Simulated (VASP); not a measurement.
# InSn2Bi6Te12 (P1) in VASP: relaxation of cell and atoms with PBE

Aim: the relaxation of cell and atoms of InSn2Bi6Te12 with PBE.

Program: VASP 6.6.1. These are calculated values, not measurements. Logs are shortened: lines on timing, memory, paths and dates and some standing lists are left out, and cuts for length are marked.

## 1. The cell of the first run

The typed cell holds 21 atoms: a = 4.439 Å, b = 4.439 Å, c = 43.366 Å, α = 90.00°, β = 90.00°, γ = 120.00°.

## 2. Relaxation of cell and atoms, PBE

File INCAR:

```
  ALGO = Normal
  EDIFF = 1E-6
  EDIFFG = -0.02
  ENCUT = 600
  GGA = PE
  IBRION = 2
  ISIF = 3
  ISMEAR = 1
  KPAR = 4
  LASPH = T
  LCHARG = F
  LREAL = Auto
  LWAVE = F
  NELM = 80
  NSW = 65
  PREC = Accurate
  SIGMA = 0.15
```

File KPOINTS:

```
k-points
0
Gamma
  6 6 1
```

File POSCAR:

```
InSn2Bi6Te12
1.0
    4.4390700000      0.0000000000      0.0000000000
   -2.2195300000      3.8443500000      0.0000000000
    0.0000000000      0.0000000000     43.3658700000
In Sn Te Bi
1 2 12 6
Direct
    0.3337900000      0.6617700000      0.6669100000
    0.9989100000      0.0077500000      0.0001200000
    0.6709800000      0.3290500000      0.3331100000
    0.9966500000      0.9857300000      0.8701200000
    0.0058600000      0.0024200000      0.7099900000
    0.3334000000      0.6696000000      0.9567900000
    0.3227400000      0.6578500000      0.7958000000
    0.6625600000      0.3300600000      0.2023100000
    0.6562800000      0.3305600000      0.0430100000
    0.9951100000      0.9954400000      0.2893900000
    0.0062400000      0.9942700000      0.1301600000
    0.3410800000      0.6680900000      0.5370200000
    0.3309300000      0.6606700000      0.3763300000
    0.6680600000      0.3361000000      0.6242300000
    0.6734600000      0.3313100000      0.4632000000
    0.6607700000      0.3286800000      0.9093800000
    0.6647900000      0.3384300000      0.7574200000
    0.3390000000      0.6665400000      0.2431300000
    0.3277300000      0.6606800000      0.0905400000
    0.9983300000      0.9942400000      0.5766100000
    0.9916900000      0.9990700000      0.4233700000
```

Potentials or basis: VASP PAW PBE potentials, release 64 (In_d, Sn_d, Te, Bi_d).

Launch:

```bash
$ cat potpaw_PBE.64/In_d/POTCAR potpaw_PBE.64/Sn_d/POTCAR potpaw_PBE.64/Te/POTCAR potpaw_PBE.64/Bi_d/POTCAR > POTCAR
$ mpirun -np 4 vasp_std > vasp.out
```

OUTCAR:

```text
EDIFF = 1E-6
   EDIFFG = -0.02
   ENCUT = 600
   GGA = PE
   IBRION = 2
   ISIF = 3
   ISMEAR = 1
   LASPH = T
   LREAL = Auto
   NELM = 80
   NSW = 65
   PREC = Accurate

 ion  position               nearest neighbor table
   1  0.334  0.662  0.667-  14 3.14   5 3.15  14 3.16   5 3.18  14 3.19   5 3.19
   2  0.999  0.008  0.000-   9 3.14   6 3.16   9 3.16   6 3.17   6 3.20   9 3.20
   3  0.671  0.329  0.333-  13 3.15  10 3.16  13 3.18  10 3.19  13 3.19  10 3.22
   4  0.997  0.986  0.870-  16 3.05  16 3.07  16 3.12
   5  0.006  0.002  0.710-   1 3.15   1 3.18   1 3.19  17 3.26  17 3.28  17 3.32
   6  0.333  0.670  0.957-   2 3.16   2 3.17   2 3.20  16 3.26  16 3.29  16 3.30
   7  0.323  0.658  0.796-  17 3.03  17 3.04  17 3.10
   8  0.663  0.330  0.202-  18 3.09  18 3.11  18 3.15
   9  0.656  0.331  0.043-   2 3.14   2 3.16   2 3.20  19 3.27  19 3.30  19 3.30
  10  0.995  0.995  0.289-   3 3.16   3 3.19   3 3.22  18 3.22  18 3.27  18 3.27
  11  0.006  0.994  0.130-  19 3.05  19 3.09  19 3.12
  12  0.341  0.668  0.537-  20 3.05  20 3.09  20 3.11
  13  0.331  0.661  0.376-   3 3.15   3 3.18   3 3.19  21 3.26  21 3.26  21 3.31
  14  0.668  0.336  0.624-   1 3.14   1 3.16   1 3.19  20 3.27  20 3.30  20 3.31
  15  0.673  0.331  0.463-  21 3.04  21 3.09  21 3.14
  16  0.661  0.329  0.909-   4 3.05   4 3.07   4 3.12   6 3.26   6 3.29   6 3.30
  17  0.665  0.338  0.757-   7 3.03   7 3.04   7 3.10   5 3.26   5 3.28   5 3.32
  18  0.339  0.667  0.243-   8 3.09   8 3.11   8 3.15  10 3.22  10 3.27  10 3.27
  19  0.328  0.661  0.091-  11 3.05  11 3.09  11 3.12   9 3.27   9 3.30   9 3.30
  20  0.998  0.994  0.577-  12 3.05  12 3.09  12 3.11  14 3.27  14 3.30  14 3.31
  21  0.992  0.999  0.423-  15 3.04  15 3.09  15 3.14  13 3.26  13 3.26  13 3.31

  LATTYP: Found a hexagonal cell.
 ALAT       =     4.4390700000
 C/A-ratio  =     9.7691340754

  Lattice vectors:

 A1 = (   4.4390700000,   0.0000000000,   0.0000000000)
 A2 = (  -2.2195300000,   3.8443500000,   0.0000000000)
 A3 = (   0.0000000000,   0.0000000000,  43.3658700000)

Analysis of symmetry for initial positions (statically):
=====================================================================
 Subroutine PRICEL returns:
 Original cell was already a primitive cell.

 Routine SETGRP: Setting up the symmetry group for a
 hexagonal supercell.

 Subroutine GETGRP returns: Found  1 space group operations
 (whereof  1 operations were pure point group operations)
 out of a pool of 24 trial point group operations.

The static configuration has the point symmetry C_1 .

Analysis of symmetry for dynamics (positions and initial velocities):
=====================================================================
 Subroutine PRICEL returns:
 Original cell was already a primitive cell.

 Routine SETGRP: Setting up the symmetry group for a
 hexagonal supercell.

 Subroutine GETGRP returns: Found  1 space group operations
[... 164 lines left out ...]
   IVDW    =     0    specifies the selected vdW correction
   LEPSILON=     F    determine dielectric tensor
   LRPA    =     F    only Hartree local field effects (RPA)
 conjugate gradient relaxation of ions
 non-spin polarized calculation
 Methfessel and Paxton  Order N= 1 SIGMA  =   0.15
  energy-cutoff  :      600.00
  volume of cell :      740.05
 maximum number of plane-waves:     24819
   NGX = 17   NGY = 17   NGZ =173

--------------------------------------- Ionic step        1  -------------------------------------------

 number of electron     202.9999992 magnetization

 Free energy of the ion-electron system (eV)
  ---------------------------------------------------
  ext. energy  EPLUGINS =         0.00000000
  ---------------------------------------------------
  free energy    TOTEN  =       -76.45432620 eV

  energy without entropy =      -76.43352796  energy(sigma->0) =      -76.44739345

------------------------ aborting loop because EDIFF is reached ----------------------------------------

  FORCE on cell =-STRESS in cart. coord.  units (eV):
  Direction    XX          YY          ZZ          XY          YZ          ZX
  --------------------------------------------------------------------------------------
  -------------------------------------------------------------------------------------
  Total        2.0020794      1.8880379      0.8693773     -0.0281036      0.0997671     -0.2773165
  in kB        4.3343991      4.0875051      1.8821573     -0.0608427      0.2159906     -0.6003760
  external PRESSURE =       3.4346871 kB  Pullay stress =       0.0000000 kB
[... 146 lines left out ...]
  FREE ENERGIE OF THE ION-ELECTRON SYSTEM (eV)
  ---------------------------------------------------
  free  energy   TOTEN  =       -76.4951775785 eV

  energy  without entropy=      -76.4730882786  energy(sigma->0) =      -76.48781448

[... ionic steps 4 to 34 ...]

--------------------------------------- Ionic step       35  -------------------------------------------

 number of electron     203.0000026 magnetization

------------------------ aborting loop because EDIFF is reached ----------------------------------------
[... 105 lines left out ...]
--------------------------------------- Ionic step       37  -------------------------------------------

 number of electron     203.0000025 magnetization

 Free energy of the ion-electron system (eV)
  ---------------------------------------------------
  ext. energy  EPLUGINS =         0.00000000
  ---------------------------------------------------
  free energy    TOTEN  =       -76.52876528 eV

  energy without entropy =      -76.50596737  energy(sigma->0) =      -76.52116598

 E-fermi :   5.6480     XC(G=0):  -9.0400

 val. band max:        5.6290084264   @ k =  -0.1667   0.5000   0.0000
 cond. band min:       5.7331566524   @ k =   0.0000   0.1667   0.0000
 fundamental gap:      0.1041482260
 Fermi energy:         5.6480476709

 k-point     1 :       0.0000    0.0000    0.0000
  band No.  band energies     occupation
      1     -17.7243      2.00000
      2     -17.7241      2.00000
      3     -17.7226      2.00000
      4     -17.7226      2.00000
      5     -17.7218      2.00000
      6     -17.7218      2.00000
[... 2309 lines left out ...]
    112       7.9969     -0.00000
    113       7.9981     -0.00000
 [bands above 113 left out]

------------------------ aborting loop because EDIFF is reached ----------------------------------------

  FORCE on cell =-STRESS in cart. coord.  units (eV):
  Direction    XX          YY          ZZ          XY          YZ          ZX
  --------------------------------------------------------------------------------------
  -------------------------------------------------------------------------------------
  Total       -0.0202043     -0.0352832     -0.0293804      0.0161142      0.0022038     -0.0203567
  in kB       -0.0436286     -0.0761894     -0.0634431      0.0347964      0.0047589     -0.0439576
  external PRESSURE =      -0.0610870 kB  Pullay stress =       0.0000000 kB
[... 36 lines left out ...]
  FREE ENERGIE OF THE ION-ELECTRON SYSTEM (eV)
  ---------------------------------------------------
  free  energy   TOTEN  =       -76.5287652832 eV

  energy  without entropy=      -76.5059673707  energy(sigma->0) =      -76.52116598

 reached required accuracy - stopping structural energy minimisation
```

OSZICAR:

```text
N       E                     dE             d eps       ncg     rms          rms(c)
DAV:   1     0.228178409422E+04    0.22818E+04   -0.93714E+04  4840   0.187E+03
DAV:   2     0.306093255561E+03   -0.19757E+04   -0.19285E+04  4992   0.474E+02
DAV:   3    -0.454212653899E+02   -0.35151E+03   -0.33530E+03  5550   0.211E+02
[... 400 lines left out ...]
DAV:   2    -0.765287976438E+02    0.24621E-04   -0.72273E-04  6304   0.117E-01    0.302E-02
DAV:   3    -0.765287792050E+02    0.18439E-04   -0.11047E-04  5768   0.577E-02    0.150E-02
DAV:   4    -0.765287826143E+02   -0.34093E-05   -0.10005E-04  5717   0.525E-02    0.120E-02
DAV:   5    -0.765287673800E+02    0.15234E-04   -0.59968E-05  4944   0.392E-02    0.590E-03
DAV:   6    -0.765287648022E+02    0.25778E-05   -0.14210E-05  4199   0.148E-02    0.537E-03
DAV:   7    -0.765287652832E+02   -0.48102E-06   -0.72776E-06  4880   0.733E-03
  37 F= -.76528765E+02 E0= -.76521166E+02  d E =-.115389E-03
```

Wall time 5.4 h (4 MPI ranks of Intel Xeon Platinum 8559C (Emerald Rapids), shared host); peak memory 1.9 GiB.

Results:

```yaml
Free_energy: -76.5288 eV
Relaxed_volume: 35.33 Å³/atom
Relaxed_cell: a = 4.463 Å, b = 4.463 Å, c = 43.022 Å, α = 90.08°, β = 89.95°, γ = 120.03°
Space_group_after_relaxing_to_0.1_Å: P-3m1 (No. 164)
Energy_gained_by_relaxing: 3.5 meV/atom
Ionic_steps: 37
Pressure_after_relaxing: 0.0 GPa
Largest_force_after_relaxing: 0.020 eV/Å
Band_gap_on_the_k_mesh: zero (an odd number of electrons rules out a gap without spin polarisation)
```

Forces on the atoms (eV/Å):
```
In   0.004  0.002  0.008
Sn   0.004  0.005 -0.009
Sn  -0.005  0.003  0.001
Te  -0.007  0.005  0.001
Te   0.007 -0.007 -0.002
Te  -0.003  0.002  0.001
Te   0.012 -0.006  0.007
Te   0.002 -0.002 -0.001
Te  -0.003  0.004  0.000
Te  -0.002  0.001  0.004
Te  -0.009 -0.011  0.014
Te  -0.005  0.005  0.001
Te   0.005  0.000  0.002
Te   0.004 -0.006  0.003
Te  -0.009  0.013 -0.012
Bi   0.002 -0.007 -0.010
Bi  -0.003  0.005 -0.003
Bi  -0.001  0.004 -0.009
Bi   0.002  0.004  0.010
Bi   0.000 -0.008 -0.004
Bi   0.005 -0.005 -0.003
```

Step by step:
```tsv
step	energy change (eV)	largest force (eV/Å)	pressure (GPa)	volume (Å³)
1	0.0000	0.4290	0.34	740.05
2	-0.0374	0.2246	-0.12	748.17
3	-0.0409	0.1451	-0.33	751.78
4	-0.0590	0.0956	-0.05	747.39
5	-0.0597	0.1271	0.03	746.33
6	-0.0640	0.0794	0.01	746.27
7	-0.0668	0.0524	0.00	746.18
8	-0.0669	0.0533	-0.01	746.15
9	-0.0678	0.0450	-0.01	745.76
10	-0.0678	0.0450	-0.01	745.77
11	-0.0689	0.0367	0.00	745.28
12	-0.0699	0.0446	0.01	743.91
13	-0.0709	0.0330	0.00	744.02
14	-0.0711	0.0259	-0.01	744.05
15	-0.0715	0.0264	0.00	743.83
16	-0.0716	0.0231	0.00	743.88
17	-0.0722	0.0290	0.00	743.65
18	-0.0723	0.0379	0.00	743.53
19	-0.0727	0.0315	0.00	743.39
20	-0.0728	0.0353	-0.01	743.28
21	-0.0729	0.0427	-0.02	743.07
22	-0.0734	0.0390	-0.01	742.52
23	-0.0734	0.0403	0.01	742.21
24	-0.0733	0.0354	0.02	741.57
25	-0.0734	0.0439	0.02	741.97
26	-0.0734	0.0417	0.01	742.11
27	-0.0738	0.0210	0.00	742.30
28	-0.0739	0.0232	-0.01	742.41
29	-0.0739	0.0354	-0.03	742.63
30	-0.0739	0.0276	-0.02	742.49
31	-0.0741	0.0240	0.00	741.93
32	-0.0741	0.0252	0.03	741.55
33	-0.0743	0.0206	0.02	741.67
34	-0.0743	0.0229	0.01	741.74
35	-0.0743	0.0254	-0.01	741.90
36	-0.0743	0.0245	0.01	741.80
37	-0.0744	0.0196	-0.01	741.97
```

Final structure:
```
In Sn Te Bi
1.0
     4.46278   -0.00117    0.00213
    -2.23240    3.86503   -0.00331
     0.02023   -0.02497   43.02209
In Sn Te Bi
1 2 12 6
Direct
  0.33262 0.66417 0.66690
  0.99708 0.99674 0.99968
  0.66662 0.33254 0.33333
  0.99641 0.99440 0.86835
  0.99711 0.99698 0.70898
  0.33060 0.66255 0.95611
  0.32915 0.66380 0.79681
  0.66639 0.33189 0.20231
  0.66439 0.33009 0.04324
  0.99988 0.99950 0.28987
  0.99958 0.99877 0.13063
  0.33663 0.66183 0.53697
  0.33281 0.66562 0.37670
  0.66731 0.33122 0.62500
  0.66662 0.33269 0.46442
  0.66330 0.32920 0.90805
  0.66255 0.32942 0.75721
  0.33300 0.66573 0.24195
  0.33251 0.66537 0.09103
  0.00395 0.99605 0.57662
  0.99985 0.99974 0.42480
```

Levels at points of the mesh, in eV from the Fermi level:
```csv
k point,band 98,band 99,band 100,band 101,band 102,band 103,band 104,band 105,band 106,band 107
"(0.00, 0.00, 0.00)",-0.99,-0.59,-0.51,-0.37,-0.13,0.28,0.35,0.68,0.71,0.71
"(0.50, 0.00, 0.00)",-1.29,-1.14,-1.03,-0.84,-0.35,0.55,0.86,1.04,1.11,1.12
"(0.00, 0.50, 0.00)",-1.29,-1.14,-1.03,-0.84,-0.34,0.55,0.86,1.04,1.12,1.13
"(0.50, 0.50, 0.00)",-1.29,-1.14,-1.03,-0.84,-0.34,0.55,0.86,1.04,1.12,1.12
```

Caveat: spin-orbit coupling is left out, which moves the levels of the heavy elements; an odd number of electrons without spin polarisation forces a metal; a magnetic or distorted state may lie lower.

The gap in the log of VASP goes by the Fermi energy; the results here count the filled bands.